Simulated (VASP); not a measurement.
These are modified Becke-Johnson potential (mBJ), VASP's LDA PAW potentials (set 64) (plane waves; VASP 6.6.1) values and carry that method's errors.

A VASP calculation is set up with these files.

File KPOINTS:
```
Automatic
0
Gamma
 7 7 5
```

### INCAR
```
SYSTEM = SiC
PREC = Accurate
ENCUT = 520
EDIFF = 1E-6
NELM = 200
ALGO = Normal
LREAL = .FALSE.
LASPH = .TRUE.
ISMEAR = 0
SIGMA = 0.05
METAGGA = MBJ
LMIXTAU = .TRUE.
LWAVE = .FALSE.
LCHARG = .FALSE.
LORBIT = 11
ISIF = 0
```

File KPOINTS_OPT:
```
k-points along high-symmetry lines
15
Line-mode
Reciprocal
  0.000000   0.000000   0.000000 ! GAMMA
  0.500000   0.500000   0.000000 ! S

  0.000000   0.000000   0.000000 ! GAMMA
  0.000000   0.000000   0.500000 ! Z

  0.000000   0.000000   0.000000 ! GAMMA
  0.500000   0.000000   0.000000 ! X

  0.000000   0.000000   0.000000 ! GAMMA
  0.000000   0.500000   0.000000 ! Y

  0.000000   0.000000   0.000000 ! GAMMA
  0.500000   0.000000   0.500000 ! U

  0.000000   0.000000   0.000000 ! GAMMA
  0.000000   0.500000   0.500000 ! T

  0.500000   0.500000   0.000000 ! S
  0.500000   0.500000   0.500000 ! R

  0.000000   0.000000   0.500000 ! Z
  0.500000   0.500000   0.500000 ! R
```

### POSCAR
```
SiC
4.2326170
  0.7455976614   0.0000000000   0.0000000000
  0.0000000000   0.7455976614   0.0000000000
  0.0000000000   0.0000000000   1.0000000061
Si C
2 2
Cart
  0.0000000000   0.0000000000   0.0000000000
  0.3727988307   0.3727988307   0.5000000031
  0.3727988307   0.0000000000   0.2500000015
  0.0000000000   0.3727988307   0.7500000046
```

POTCAR, in this order: Si C (LDA.64 set). Program: vasp_std. Read from the step before: WAVECAR.

The run wrote:

### OSZICAR
```
       N       E                     dE             d eps       ncg     rms          rms(c)
DAV:   1    -0.364747453657E+02   -0.36475E+02   -0.40876E+00   720   0.210E+01    0.358E+00
DAV:   2    -0.365724066214E+02   -0.97661E-01   -0.16127E+00   720   0.140E+01    0.312E+00
DAV:   3    -0.362369281800E+02    0.33548E+00   -0.40218E-02   924   0.162E+00    0.235E+00
DAV:   4    -0.353270657436E+02    0.90986E+00   -0.12818E-01   720   0.321E+00    0.921E-01
DAV:   5    -0.349400081868E+02    0.38706E+00   -0.97965E-02   828   0.227E+00    0.427E-01
DAV:   6    -0.348240807386E+02    0.11593E+00   -0.46172E-03   804   0.671E-01    0.219E-01
DAV:   7    -0.347083937143E+02    0.11569E+00   -0.17653E-02   720   0.115E+00    0.113E-01
DAV:   8    -0.346922671004E+02    0.16127E-01   -0.27221E-03   744   0.462E-01    0.689E-02
DAV:   9    -0.347258321587E+02   -0.33565E-01   -0.20341E-04   880   0.119E-01    0.734E-02
DAV:  10    -0.347233484720E+02    0.24837E-02   -0.26571E-05   768   0.478E-02    0.588E-02
DAV:  11    -0.347221481028E+02    0.12004E-02   -0.17668E-04   896   0.109E-01    0.315E-02
DAV:  12    -0.346978628869E+02    0.24285E-01   -0.84113E-05   768   0.853E-02    0.232E-02
DAV:  13    -0.347071065773E+02   -0.92437E-02   -0.71979E-05   736   0.801E-02    0.103E-02
DAV:  14    -0.347043195761E+02    0.27870E-02   -0.54556E-06   812   0.216E-02    0.254E-03
DAV:  15    -0.347034569154E+02    0.86266E-03   -0.44433E-07   428   0.755E-03    0.150E-03
DAV:  16    -0.347029131893E+02    0.54373E-03   -0.19549E-07   400   0.462E-03    0.103E-03
DAV:  17    -0.347025814969E+02    0.33169E-03   -0.20282E-07   392   0.385E-03    0.398E-04
DAV:  18    -0.347027728365E+02   -0.19134E-03   -0.47078E-08   384   0.204E-03    0.322E-04
DAV:  19    -0.347026444950E+02    0.12834E-03   -0.62577E-09   384   0.732E-04    0.108E-04
DAV:  20    -0.347025089045E+02    0.13559E-03   -0.19934E-09   384   0.421E-04    0.395E-04
DAV:  21    -0.347025768682E+02   -0.67964E-04   -0.16249E-09   384   0.404E-04    0.229E-04
DAV:  22    -0.347025953961E+02   -0.18528E-04   -0.55690E-10   384   0.193E-04    0.214E-04
DAV:  23    -0.347026431472E+02   -0.47751E-04   -0.25147E-10   384   0.150E-04    0.123E-04
DAV:  24    -0.347026703729E+02   -0.27226E-04   -0.79310E-11   384   0.938E-05    0.702E-05
DAV:  25    -0.347026789916E+02   -0.86187E-05   -0.20732E-11   384   0.518E-05    0.531E-05
DAV:  26    -0.347026929437E+02   -0.13952E-04   -0.29664E-11   384   0.425E-05    0.173E-05
DAV:  27    -0.347026991037E+02   -0.61601E-05   -0.15076E-11   384   0.395E-05    0.796E-06
DAV:  28    -0.347027016056E+02   -0.25019E-05   -0.12300E-11   384   0.310E-05    0.325E-06
DAV:  29    -0.347027023053E+02   -0.69968E-06   -0.72568E-13   384   0.161E-05
   1 F= -.34702702E+02 E0= -.34702702E+02  d E =-.130702E-11
       N       E                     dE             ncg
       N       E                     dE             ncg
       N       E                     dE             ncg
       N       E                     dE             ncg
```

OUTCAR:
```
------------------------ aborting loop because EDIFF is reached ----------------------------------------
  volume of cell :       42.15
      direct lattice vectors                 reciprocal lattice vectors
     3.155829337  0.000000000  0.000000000     0.316873916  0.000000000  0.000000000
     0.000000000  3.155829337  0.000000000     0.000000000  0.316873916  0.000000000
     0.000000000  0.000000000  4.232617026     0.000000000  0.000000000  0.236260449
  FREE ENERGIE OF THE ION-ELECTRON SYSTEM (eV)
  ---------------------------------------------------
  free  energy   TOTEN  =       -34.7027023053 eV

  energy  without entropy=      -34.7027023053  energy(sigma->0) =      -34.70270231

     CMBJ =    1.0000

     CMBJA=   -0.0120

     CMBJB=    1.0230

     CMBJE=    0.5000

    CMBJ =    1.2072

 total charge

# of ion       s       p       d       tot
------------------------------------------
    1        0.627   0.920   0.000   1.546
    2        0.627   0.920   0.000   1.546
    3        0.866   1.706   0.000   2.571
    4        0.866   1.706   0.000   2.571
--------------------------------------------------
tot          2.984   5.251   0.000   8.236
```
(Selected blocks of OUTCAR.)

### OUTCAR
```
 val. band max:        8.0818076025   @ k =   0.0000   0.0000   0.0000

 cond. band min:       9.8860822515   @ k =   0.0000   0.0000   0.0000


 Fermi energy:         8.2956645530

 k-point     1 :       0.0000    0.0000    0.0000
  band No.  band energies     occupation
      1      -7.5574      2.00000
      2      -2.6690      2.00000
      3       0.6797      2.00000
      4       4.3345      2.00000
      5       4.3345      2.00000
      6       7.7116      2.00000
      7       7.7116      2.00000
      8       8.0818      2.00000
      9       9.8861      0.00000
     10      12.2992      0.00000
     11      14.5954      0.00000
     12      15.6210      0.00000

 k-point     2 :       0.1429    0.0000    0.0000
  band No.  band energies     occupation
      1      -7.3096      2.00000
      2      -2.6689      2.00000
      3       0.8302      2.00000
      4       3.3906      2.00000
      5       4.5257      2.00000
      6       6.6698      2.00000
      7       7.5735      2.00000
      8       7.6360      2.00000
      9      10.6476      0.00000
     10      13.4852      0.00000
     11      15.0736      0.00000
     12      15.6853      0.00000

 k-point     3 :       0.2857    0.0000    0.0000
  band No.  band energies     occupation
      1      -6.5823      2.00000
      2      -2.9845      2.00000
      3       1.0622      2.00000
      4       2.6337      2.00000
      5       4.7176      2.00000
      6       5.0688      2.00000
      7       6.2894      2.00000
      8       7.3307      2.00000
      9      11.7205      0.00000
     10      15.4550      0.00000
     11      15.8657      0.00000
     12      16.3855      0.00000

 k-point     4 :       0.4286    0.0000    0.0000
  band No.  band energies     occupation
      1      -5.4390      2.00000
      2      -4.0682      2.00000
      3       1.5829      2.00000
      4       2.8892      2.00000
      5       3.3656      2.00000
      6       4.7410      2.00000
...
```

mBJ is a potential without an energy functional, so only the levels count.

The compound is SiC in the zinc blende structure. This cell is a film held at an in-plane strain of +3 % and +3 %. It holds four atoms, twice the primitive cell, so the X point along the film's normal folds onto Γ. The conduction band's minimum at k = 0 is that folded X valley, and the gap is indirect in the primitive cell's zone.
